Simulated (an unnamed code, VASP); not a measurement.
# InGaP2 in two plane-wave programs, part 2 of 2

Wanted: the spread between two codes on one cell, functional and k mesh. Of the first pair: The structure shown is the start of the unnamed-code relaxation below; VASP solves that cell, so the two are compared at the walk's first step.

VASP 6.6.1 and the unnamed code.

So far: The structure; the unnamed code: relaxation, LDA.

**3. VASP: single point, LDA, start cell, pair 1**

Level of this step: LDA; plane waves and PAW (Ga_d, P, In_d) (VASP).

The same cell, functional (in two slightly different forms), mesh and smearing now go to VASP, with its own data sets.

Lines of VASP's logs that name or quote its potential files are left out.

INCAR

```
SYSTEM = InGaP2
PREC = Accurate
ENCUT = 400
EDIFF = 1E-06
NELM = 120
ISMEAR = -1
SIGMA = 0.02
LREAL = .FALSE.
ALGO = Normal
GGA = PW92
NBANDS = 89
LORBIT = 11
LWAVE = .FALSE.
LCHARG = .FALSE.
ISIF = 2
LASPH = .TRUE.
GGA_COMPAT = .FALSE.
EFERMI = MIDGAP
KPAR = 4
```

POSCAR

```
InGaP2
1.0
    4.0717860000      0.0000000000      0.0000000000
    0.0000000000      4.0717860000      0.0000000000
    0.0000000000      0.0000000000     22.1714500000
Ga P In
4 8 4
Direct
    0.0000000000      0.0000000000      0.0000000000
    0.5000000000      0.5000000000      0.1152797404
    0.0000000000      0.0000000000      0.2305594357
    0.5000000000      0.5000000000      0.3458391761
    0.5000000000      0.0000000000      0.0576398476
    0.0000000000      0.5000000000      0.1729195880
    0.5000000000      0.0000000000      0.2881993284
    0.0000000000      0.5000000000      0.4034790688
    0.5000000000      0.0000000000      0.5284790575
    0.0000000000      0.5000000000      0.6631993397
    0.5000000000      0.0000000000      0.7979195768
    0.0000000000      0.5000000000      0.9326398589
    0.0000000000      0.0000000000      0.4611189164
    0.5000000000      0.5000000000      0.5958391986
    0.0000000000      0.0000000000      0.7305594357
    0.5000000000      0.5000000000      0.8652797178
```

KPOINTS

```
Automatic mesh
0
Gamma
6 6 2
0 0 0
```

Potentials, in the order of the species: Ga_d, P and In_d (LDA family, release 64).

Run with:

```console
> mpirun -np 4 vasp_std
```

Numbers of over 12 decimals in the logs are rounded to 6 here.

Output:

```text
[banner, memory and clock lines left out]
running    4 mpi-ranks, on    1 nodes
 distrk:  each k-point on    1 cores,    4 groups
 distr:  one band on    1 cores,    1 groups

 POSCAR found type information on POSCAR GaP In
 POSCAR found :  3 types and      16 ions
|                                                                             |
|               ----> ADVICE to this user running VASP <----                  |
|                                                                             |
|     You enforced a specific xc type in the INCAR file but a different       |
|     [... a line on the potential file left out ...]
|     I HOPE YOU KNOW WHAT YOU ARE DOING!                                     |
|                                                                             |

 LDA part: xc-table for (Slater(with rela. corr.)+PW92), standard interpolation
 POSCAR, INCAR and KPOINTS ok, starting setup
 FFT: planning ... GRIDC
 FFT: planning ... GRID_SOFT
 FFT: planning ... GRID
 WAVECAR not read
 entering main loop
       N       E                     dE             d eps       ncg     rms          rms(c)
DAV:   1     0.143917665046E+04    0.14392E+04   -0.53484E+04  6104   0.182E+03
DAV:   2     0.215354254569E+03   -0.12238E+04   -0.11775E+04  5896   0.538E+02
DAV:   3    -0.565021551527E+02   -0.27186E+03   -0.25675E+03  6483   0.221E+02
DAV:   4    -0.812095526576E+02   -0.24707E+02   -0.24250E+02  7233   0.644E+01
DAV:   5    -0.824716998618E+02   -0.12621E+01   -0.12542E+01  8256   0.152E+01    0.163E+01
DAV:   6    -0.798437442374E+02    0.26280E+01   -0.50794E+00  8063   0.164E+01    0.830E+00
DAV:   7    -0.795524957295E+02    0.29125E+00   -0.25423E+00  8342   0.513E+00    0.278E+00
DAV:   8    -0.795087225213E+02    0.43773E-01   -0.36174E-01  7768   0.391E+00    0.148E+00
DAV:   9    -0.795113015531E+02   -0.25790E-02   -0.34084E-02  7540   0.992E-01    0.981E-01
DAV:  10    -0.795085852279E+02    0.27163E-02   -0.94096E-03  7944   0.877E-01    0.496E-01
DAV:  11    -0.795083274970E+02    0.25773E-03   -0.46474E-03  8680   0.569E-01    0.129E-01
DAV:  12    -0.795083140606E+02    0.13436E-04   -0.93923E-04  7504   0.293E-01    0.105E-01
DAV:  13    -0.795083166677E+02   -0.26071E-05   -0.22453E-04  8199   0.996E-02    0.229E-02
DAV:  14    -0.795083176740E+02   -0.10062E-05   -0.64102E-05  7232   0.344E-02    0.972E-03
DAV:  15    -0.795083175336E+02    0.14039E-06   -0.29884E-06  4622   0.313E-02
   1 F= -.79508318E+02 E0= -.79508318E+02  d E =-.210156E-08
```

Parts of OUTCAR (step 3):

```text
ion  position               nearest neighbor table
   1  0.000  0.000  0.000-   5 2.40   5 2.40  12 2.52  12 2.52
   2  0.500  0.500  0.115-   6 2.40   6 2.40   5 2.40   5 2.40
   3  0.000  0.000  0.231-   6 2.40   6 2.40   7 2.40   7 2.40
   4  0.500  0.500  0.346-   7 2.40   7 2.40   8 2.40   8 2.40
   5  0.500  0.000  0.058-   1 2.40   1 2.40   2 2.40   2 2.40
   6  0.000  0.500  0.173-   2 2.40   2 2.40   3 2.40   3 2.40
   7  0.500  0.000  0.288-   4 2.40   4 2.40   3 2.40   3 2.40
   8  0.000  0.500  0.403-  13 2.40  13 2.40   4 2.40   4 2.40
   9  0.500  0.000  0.528-  14 2.52  14 2.52  13 2.52  13 2.52
  10  0.000  0.500  0.663-  15 2.52  15 2.52  14 2.52  14 2.52
  11  0.500  0.000  0.798-  16 2.52  16 2.52  15 2.52  15 2.52
  12  0.000  0.500  0.933-   1 2.52   1 2.52  16 2.52  16 2.52
  13  0.000  0.000  0.461-   8 2.40   8 2.40   9 2.52   9 2.52
  14  0.500  0.500  0.596-   9 2.52   9 2.52  10 2.52  10 2.52
  15  0.000  0.000  0.731-  10 2.52  10 2.52  11 2.52  11 2.52
  16  0.500  0.500  0.865-  11 2.52  11 2.52  12 2.52  12 2.52

  LATTYP: Found a simple tetragonal cell.
 ALAT       =     4.0717860000
 C/A-ratio  =     5.4451412722

 Subroutine GETGRP returns: Found  4 space group operations
 (whereof  4 operations were pure point group operations)

The static configuration has the point symmetry C_2v.

 Found     32 irreducible k-points:

   k-points           NKPTS =     32   k-points in BZ     NKDIM =     32   number of bands    NBANDS=     89

   dimension x,y,z NGX =    28 NGY =   28 NGZ =  150
   dimension x,y,z NGXF=    56 NGYF=   56 NGZF=  300

   ENCUT  =  400.0 eV  29.40 Ry    5.42 a.u.   6.64  6.64 36.16*2*pi/ulx,y,z

   NELECT =     144.0000    total number of electrons

 k-points in reciprocal lattice and weights: Automatic mesh
   0.00000000  0.00000000  0.00000000       0.014
   0.16666667  0.00000000  0.00000000       0.028
   0.00000000  0.16666667  0.00000000       0.028
   0.33333333  0.00000000  0.00000000       0.028
   0.00000000  0.33333333  0.00000000       0.028
   0.50000000  0.00000000  0.00000000       0.014
   0.00000000  0.50000000  0.00000000       0.014
   0.16666667  0.16666667  0.00000000       0.056
   0.33333333  0.16666667  0.00000000       0.056
[...]
-0.33333333  0.50000000  0.50000000       0.028
   0.50000000  0.50000000  0.50000000       0.014

 average (electrostatic) potential at core
       1 -66.4218       2 -66.5890       3 -66.5954       4 -66.6155       5 -84.6732
       6 -84.6584       7 -84.6548       8 -84.6109       9 -84.1796      10 -84.1876
      11 -84.1902      12 -84.2397      13 -95.6473      14 -95.4284      15 -95.4265
      16 -95.4043

 E-fermi :   5.1025

 k-point     1 :       0.0000    0.0000    0.0000
  band No.  band energies     occupation
    ...
     68       4.1474      2.00000
     69       4.1638      2.00000
     70       4.7437      2.00000
     71       4.7566      2.00000
     72       4.7672      2.00000
     73       5.4362      0.00000
     74       5.4682      0.00000
     75       5.6284      0.00000
     76       6.0348      0.00000
     77       6.2492      0.00000
    ...

 k-point     2 :       0.1667    0.0000    0.0000
  band No.  band energies     occupation
    ...
     68       4.1498      2.00000
     69       4.1824      2.00000
     70       4.2972      2.00000
     71       4.3143      2.00000
     72       4.6545      2.00000
     73       5.8902      0.00000
     74       6.3092      0.00000
     75       6.5225      0.00000
     76       6.5598      0.00000
     77       6.7711      0.00000
    ...

 k-point     3 :       0.0000    0.1667    0.0000
  band No.  band energies     occupation
    ...
     68       4.1694      2.00000
     69       4.1733      2.00000
     70       4.2984      2.00000
     71       4.3192      2.00000
     72       4.6708      2.00000
     73       5.8746      0.00000
     74       6.2219      0.00000
     75       6.4187      0.00000
     76       6.5280      0.00000
     77       6.7471      0.00000
    ...

  Total       -8.5565836     -6.7440415     -3.1134358      0.0000000      0.0000000      0.0000000
  in kB      -37.2946895    -29.3945508    -13.5702081      0.0000000      0.0000000      0.0000000
  external PRESSURE =     -26.7531495 kB  Pullay stress =       0.0000000 kB

  energy-cutoff  :      400.00
  volume of cell :      367.59
      direct lattice vectors                 reciprocal lattice vectors
     4.071786000  0.000000000  0.000000000     0.245592475  0.000000000  0.000000000
     0.000000000  4.071786000  0.000000000     0.000000000  0.245592475  0.000000000
     0.000000000  0.000000000 22.171450000     0.000000000  0.000000000  0.045103049

 POSITION                                       TOTAL-FORCE (eV/Angst)
 -----------------------------------------------------------------------------------
      0.00000      0.00000      0.00000         0.000000      0.000000     -1.166911
      2.03589      2.03589      2.55592         0.000000      0.000000      0.003773
      0.00000      0.00000      5.11184         0.000000      0.000000      0.003482
      2.03589      2.03589      7.66776         0.000000      0.000000     -0.117018
      2.03589      0.00000      1.27796         0.000000      0.000000     -0.079943
      0.00000      2.03589      3.83388         0.000000      0.000000     -0.003276
      2.03589      0.00000      6.38980         0.000000      0.000000      0.004541
      0.00000      2.03589      8.94572         0.000000      0.000000     -1.433129
      2.03589      0.00000     11.71715         0.000000      0.000000      0.108520
      0.00000      2.03589     14.70409         0.000000      0.000000      0.000756
      2.03589      0.00000     17.69103         0.000000      0.000000     -0.001454
      0.00000      2.03589     20.67798         0.000000      0.000000      1.145815
      0.00000      0.00000     10.22367         0.000000      0.000000      1.450837
      2.03589      2.03589     13.21062         0.000000      0.000000     -0.009516
      0.00000      0.00000     16.19756         0.000000      0.000000      0.000145
      2.03589      2.03589     19.18451         0.000000      0.000000      0.093379
 -----------------------------------------------------------------------------------
    total drift:                                0.000000      0.000000     -0.000685

  FREE ENERGIE OF THE ION-ELECTRON SYSTEM (eV)
  ---------------------------------------------------
  free  energy   TOTEN  =       -79.5083175336 eV

  energy  without entropy=      -79.5083175315  energy(sigma->0) =      -79.50831753

 total charge
# of ion       s       p       d       tot
------------------------------------------
    1        0.877   0.733   9.988  11.597
    2        0.876   0.796  10.000  11.673
    3        0.875   0.798  10.000  11.673
    4        0.876   0.795  10.002  11.674
    5        1.032   1.473   0.000   2.505
    6        1.031   1.478   0.000   2.509
    7        1.031   1.479   0.000   2.510
    8        1.029   1.529   0.000   2.558
    9        1.033   1.498   0.000   2.531
   10        1.034   1.493   0.000   2.527
   11        1.034   1.492   0.000   2.527
   12        1.037   1.450   0.000   2.488
   13        0.855   0.890   9.910  11.655
   14        0.846   0.801   9.899  11.545
   15        0.846   0.800   9.899  11.545
   16        0.846   0.802   9.897  11.546
--------------------------------------------------
tot         15.161  18.306  79.595 113.062

[... 3 further parts left out ...]
```

The run ends at a pressure of -2.68 GPa, with forces up to 1.5 eV/Å.

**4. Comparison**

Known differences besides the potentials themselves: the cutoff is 420 eV in the unnamed code and 400 eV in VASP; VASP's log shows a relativistic correction to its local exchange, the unnamed code's none. Total energies have different zeros and are not compared.

Forces on 7 of the 16 atoms, those with the largest forces and the largest differences (eV/Å; atoms numbered as in POSCAR):

| atom | unnamed code x, y, z | VASP x, y, z |
| --- | --- | --- |
| Ga1 | 0.000, 0.000, -1.162 | 0.000, 0.000, -1.167 |
| Ga4 | 0.000, 0.000, -0.114 | 0.000, 0.000, -0.117 |
| P8 | 0.000, 0.000, -1.438 | 0.000, 0.000, -1.433 |
| P9 | 0.000, 0.000, 0.108 | 0.000, 0.000, 0.109 |
| P12 | 0.000, 0.000, 1.145 | 0.000, 0.000, 1.146 |
| In13 | 0.000, 0.000, 1.453 | 0.000, 0.000, 1.451 |
| In16 | 0.000, 0.000, 0.092 | 0.000, 0.000, 0.093 |

The forces differ by 1.2 meV/Å r.m.s., which is 0.3 % of the r.m.s. force of 0.378 eV/Å (both taken over all components).

**5. The unnamed code: relaxation, LDA**

This run makes the geometry at which the two programs are then compared. The cell compared in this pair holds 362.62 Å³, against 367.59 Å³ for the pair before.

The structure compared here is the end of the unnamed-code relaxation.

This is the run of step 2 again, met here at its other cell.

**6. VASP: single point, LDA, cell relaxed in part, pair 2**

The same cell, functional (in two slightly different forms), mesh and smearing now go to VASP, with its own data sets.

Changes to INCAR since step 3:

```diff
@@ -2,3 +2,3 @@
 PREC = Accurate
-ENCUT = 400
+ENCUT = 500
 EDIFF = 1E-06
```

POSCAR

```
InGaP2
1.0
    4.0717860111      0.0000000000      0.0000000000
    0.0000000000      4.0717860111      0.0000000000
    0.0000000000      0.0000000000     21.8718069061
Ga P In
4 8 4
Direct
    0.0000000000      0.0000000000      0.9952141326
    0.5000000000      0.5000000000      0.1103318709
    0.0000000000      0.0000000000      0.2255633699
    0.5000000000      0.5000000000      0.3408088243
    0.5000000000      0.0000000000      0.0527783016
    0.0000000000      0.5000000000      0.1679619686
    0.5000000000      0.0000000000      0.2831394730
    0.0000000000      0.5000000000      0.3979709203
    0.5000000000      0.0000000000      0.5332257117
    0.0000000000      0.5000000000      0.6681925677
    0.5000000000      0.0000000000      0.8030467417
    0.0000000000      0.5000000000      0.9381793908
    0.0000000000      0.0000000000      0.4658233208
    0.5000000000      0.5000000000      0.6006826222
    0.0000000000      0.0000000000      0.7356362912
    0.5000000000      0.5000000000      0.8703958243
```

KPOINTS is that of step 3.

Run with:

```console
> mpirun -np 4 vasp_std
```

Output:

```text
[banner, memory and clock lines left out]
running    4 mpi-ranks, on    1 nodes
[...]
[... a notice as in an earlier step ...]

 LDA part: xc-table for (Slater(with rela. corr.)+PW92), standard interpolation
 POSCAR, INCAR and KPOINTS ok, starting setup
[...]
entering main loop
       N       E                     dE             d eps       ncg     rms          rms(c)
DAV:   1     0.158185766075E+04    0.15819E+04   -0.60020E+04  6128   0.210E+03
DAV:   2     0.267639019833E+03   -0.13142E+04   -0.12613E+04  5776   0.625E+02
DAV:   3    -0.486570602665E+02   -0.31630E+03   -0.29777E+03  6420   0.244E+02
DAV:   4    -0.812377826582E+02   -0.32581E+02   -0.31836E+02  7336   0.740E+01
[...]
DAV:  13    -0.798440002419E+02    0.38429E-05   -0.16215E-04  8360   0.139E-01    0.580E-02
DAV:  14    -0.798440031964E+02   -0.29545E-05   -0.58502E-05  7599   0.409E-02    0.214E-02
DAV:  15    -0.798440031739E+02    0.22457E-07   -0.63932E-06  5776   0.305E-02
   1 F= -.79844003E+02 E0= -.79844003E+02  d E =-.577973E-09
```

OUTCAR, selected parts (step 6):

```text
  Total       -6.8216919     -6.8091466     -0.0197741      0.0000000      0.0000000      0.0000000
  in kB      -30.1403387    -30.0849096     -0.0873679      0.0000000      0.0000000      0.0000000
  external PRESSURE =     -20.1042054 kB  Pullay stress =       0.0000000 kB

 POSITION                                       TOTAL-FORCE (eV/Angst)
 -----------------------------------------------------------------------------------
      0.00000      0.00000     21.76713         0.000000      0.000000     -0.000712
      2.03589      2.03589      2.41316         0.000000      0.000000      0.004498
      0.00000      0.00000      4.93348         0.000000      0.000000      0.001221
      2.03589      2.03589      7.45410         0.000000      0.000000      0.003753
      2.03589      0.00000      1.15436         0.000000      0.000000      0.009829
      0.00000      2.03589      3.67363         0.000000      0.000000     -0.002821
      2.03589      0.00000      6.19277         0.000000      0.000000      0.002019
      0.00000      2.03589      8.70434         0.000000      0.000000     -0.005464
      2.03589      0.00000     11.66261         0.000000      0.000000      0.001491
      0.00000      2.03589     14.61458         0.000000      0.000000     -0.008499
      2.03589      0.00000     17.56408         0.000000      0.000000     -0.001781
      0.00000      2.03589     20.51968         0.000000      0.000000     -0.001157
      0.00000      0.00000     10.18840         0.000000      0.000000      0.003291
      2.03589      2.03589     13.13801         0.000000      0.000000      0.006765
      0.00000      0.00000     16.08969         0.000000      0.000000     -0.005827
      2.03589      2.03589     19.03713         0.000000      0.000000     -0.006606
 -----------------------------------------------------------------------------------
    total drift:                                0.000000      0.000000     -0.001700

  FREE ENERGIE OF THE ION-ELECTRON SYSTEM (eV)
  ---------------------------------------------------
  free  energy   TOTEN  =       -79.8440031739 eV

  energy  without entropy=      -79.8440031733  energy(sigma->0) =      -79.84400317

[... 1 part as in an earlier step ...]

[... 2 further parts left out ...]
[key lines of the parts left out:]
E-fermi :   5.2782
```

The run ends at a pressure of -2.01 GPa, with forces up to 0.0098 eV/Å.

**7. Side by side**

What differs besides the data sets and the points named for the pairs above, as far as they apply: the cutoff is 420 eV in the unnamed code and 500 eV in VASP; the unnamed code's pressure holds a Pulay correction, VASP's none. Total energies have different zeros and are not compared.

Both answers:

| quantity | unnamed code | VASP | difference |
| --- | --- | --- | --- |
| pressure (GPa) | -2.01 | -2.01 | 0.00 |
| gap on the k mesh (eV) | 0.706 | 0.710 | -0.004 |

The largest component of a force difference here is 2 meV/Å. A gap on the mesh is an upper bound, since the band edges may lie between its points.

**8. Results**

```
r.m.s. force difference (single point, LDA, start cell, pair 1)                   : 0.31 % of the r.m.s. force
difference in gap on the k mesh (single point, LDA, cell relaxed in part, pair 2) : -0.0039 eV
```

**Reading.** The r.m.s. force difference is 0.31 % of the r.m.s. force (single point, LDA, start cell, pair 1), within the 3 % picked in this series as the mark of a large difference. Such differences can come from data sets, numerical settings and the points named under the comparisons, not from the functional's error against experiment.

[Lines on the potential files, build, host, timing and source positions are cut from VASP's logs without a mark.]

[Logs are printed without paths, hosts, clocks, repeated set-up lines and the standing remarks that a program may print on its own settings, such as how far it seeks lower states.]

[Hosts, paths, dates, database ids (printed as entryN), source tags and the programs' standing remarks are cut or masked in the printed files.]

[VASP runs that did not converge can be left out without a line of their own.]
